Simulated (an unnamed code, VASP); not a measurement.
CdAs2C: VASP beside the unnamed code

POSCAR

```
CdAs2C
1.0
    3.0347231250      0.0000000000      0.0000000000
   -1.5173615625      2.6281473197      0.0000000000
    0.0000000000      0.0000000000      9.2478951924
Cd C As
1 1 2
Direct
    0.3333333333      0.6666666667      0.0836712379
    0.6666666667      0.3333333333      0.5175188555
    0.3333333333      0.6666666667      0.4176921165
    0.6666666667      0.3333333333      0.7311177900
```

The input INCAR.step1:

```
SYSTEM = CdAs2C
  PREC = Accurate
  ENCUT = 520
  ISMEAR = -1
  SIGMA = 0.02
  LREAL = .FALSE.
  LASPH = .TRUE.
  NELM = 80
  NBANDS = 21
  GGA = PE
  ALGO = Normal
  EDIFF = 1E-4
  LWAVE = .TRUE.
  LCHARG = .FALSE.
```

Contents of INCAR.step2:

```
SYSTEM = CdAs2C
  PREC = Accurate
  ENCUT = 520
  EDIFF = 1E-6
  ISMEAR = -1
  SIGMA = 0.02
  LREAL = .FALSE.
  LASPH = .TRUE.
  NELM = 80
  ALGO = Normal
  ISIF = 2
  LWAVE = .FALSE.
  LCHARG = .FALSE.
  METAGGA = R2SCAN
  LMIXTAU = .TRUE.
  NBANDS = 21
  ISTART = 1
```

Contents of KPOINTS:

```
regular mesh
0
G
  6 6 2
  0 0 0
```

Input for the unnamed code:

```yaml
crystal:
  lattice:
    - [3.034723125, 0.0, 0.0]
    - [-1.5173615625, 2.6281473197, 0.0]
    - [0.0, 0.0, 9.2478951924]
  atoms:
    - { symbol: Cd, position: [0.3333333333, 0.6666666667, 0.0836712379] }
    - { symbol: C, position: [0.6666666667, 0.3333333333, 0.5175188555] }
    - { symbol: As, position: [0.3333333333, 0.6666666667, 0.4176921165] }
    - { symbol: As, position: [0.6666666667, 0.3333333333, 0.73111779] }
kpoints:
  mp_grid: { grid: [6, 6, 2] }
hamiltonian:
  xc: r2scan
scf:
  occupations: { method: fermi_dirac, width: 0.02 }
  n_extra_bands: 5
  mixing: { ndim: 1 }
  max_iter: 76
output:
  forces: true
  stress: true
  eigenvalues: true
```

Alike in both runs: task single point; functional r2SCAN; k mesh 6 × 6 × 2; occupations fermi-dirac, width 0.02 eV; no spin polarisation.

|  | VASP | unnamed code |
| --- | --- | --- |
| version | VASP 6.6.1 | unnamed code |
| potentials or method | VASP PAW PBE potentials, release 64 (Cd, C, As) | plane waves |
| plane-wave cutoff (eV) | 520 | 500 |
| valence electrons in the cell | 26 | 54 |

|  | VASP | unnamed code | unnamed code less VASP |
| --- | --- | --- | --- |
| pressure (GPa) | 0.8 | 0.6 | -0.23 |
| largest component of the traceless stress (GPa) | 0.37 | 0.45 | +0.081 |
| rms of the force components (eV/Å) | 0.028 | 0.034 | +0.0055 |

Atom by atom the forces differ by 0.024 eV/Å (rms over components). The two sets of potentials don't hold the same shells in valence.

Caveats: the k mesh is coarse (spacing up to 0.40 Å⁻¹), so the values aren't converged; the PAW data sets were made with another functional, which shifts forces and pressure a little (VASP).

How long it took:

|  | VASP | unnamed code |
| --- | --- | --- |
| wall time | not given | 10 s |
| run on | 1 core | 4 threads |
| processor | Intel Xeon Platinum 8175M (Skylake/Cascade Lake) | not recorded |
| launch command | `mpirun -np 1 vasp_std > vasp.out` | `dft run input.yaml --threads 4 --pin off --max-ram 3686MiB --backend cpu --events-out ev --progress --plain --runs-dir out` |

Each time is that of a single run on a host shared with other jobs, which can slow it. A time includes anything else that the run computed. The unnamed code was a development build. These times show the scale of the cost.
